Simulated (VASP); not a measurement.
Calculation: PBE GGA, VASP's PBE PAW potentials (set 64) (plane waves; VASP).

Input for VASP

### INCAR
```
# general
SYSTEM   =  NaBr(100) slab
PREC     =  Normal
ENCUT    =  400   # plane-wave cut-off (eV)
LREAL    =  .FALSE.   # projection in real space or not
LASPH    =  .TRUE.   # aspherical one-centre terms

# electronic loop
EDIFF    =  1E-5   # SCF stop (eV)
NELM     =  100
NELMIN   =  4
ALGO     =  Normal   # blocked Davidson
LMAXMIX  =  4

# smearing
ISMEAR   =  0
SIGMA    =  0.05   # width (eV)

# functional
GGA      =  PE   # PBE

# ions
IBRION   =  2   # conjugate gradients
NSW      =  50   # most ionic steps
ISIF     =  2   # forces and stress, cell fixed
EDIFFG   =  -0.03   # ionic stop

# output
LWAVE    =  .TRUE.
LCHARG   =  .FALSE.

# other
LDIPOL   =  .TRUE.
IDIPOL   =  3
DIPOL    =  0.5 0.5 0.5
```

POSCAR:
```
NaBr(100) slab
1
    4.2628002315     0.0000000000     0.0000000000
    0.0000000000     4.2628002315    -0.0000000000
   -0.0000000000    -0.0000000000    27.2040327208
Br Na
4 4
Direct
  0.0000000000   0.5000000000   0.3337970000
  0.0000000000   0.5000000000   0.5554010000
  0.5000000000   0.0000000000   0.4445990000
  0.5000000000   0.0000000000   0.6662030000
  0.5000000000   0.0000000000   0.3337970000
  0.0000000000   0.5000000000   0.4445990000
  0.5000000000   0.0000000000   0.5554010000
  0.0000000000   0.5000000000   0.6662030000
```

### KPOINTS
```
Automatic
0
Gamma
 5 5 1
```

POTCAR, in this order: Br Na_pv (PBE.64 set). Program: vasp_std.

Question: Estimate the energy per atom (σ→0), band gap (on the k-mesh).

Answer: 
The energy per atom (σ→0) is -3.026 eV/atom and the band gap (on the k-mesh) is 4.18 eV.

### OSZICAR
```
...
       N       E                     dE             d eps       ncg     rms          rms(c)
DAV:   1    -0.241967133169E+02    0.94697E-02   -0.59410E+00   400   0.119E+01    0.352E-01
DAV:   2    -0.242085937120E+02   -0.11880E-01   -0.12553E-01   459   0.204E+00    0.164E-01
DAV:   3    -0.242086787860E+02   -0.85074E-04   -0.29366E-03   482   0.368E-01    0.133E-01
DAV:   4    -0.242085533887E+02    0.12540E-03   -0.35983E-04   475   0.112E-01    0.825E-02
DAV:   5    -0.242085231727E+02    0.30216E-04   -0.17698E-04   472   0.681E-02    0.285E-02
DAV:   6    -0.242085229668E+02    0.20593E-06   -0.41775E-05   400   0.393E-02
   7 F= -.24208523E+02 E0= -.24208523E+02  d E =-.407668E-02
```

The cell is a thin slab with vacuum, built from NaBr (rock salt): (100) face.
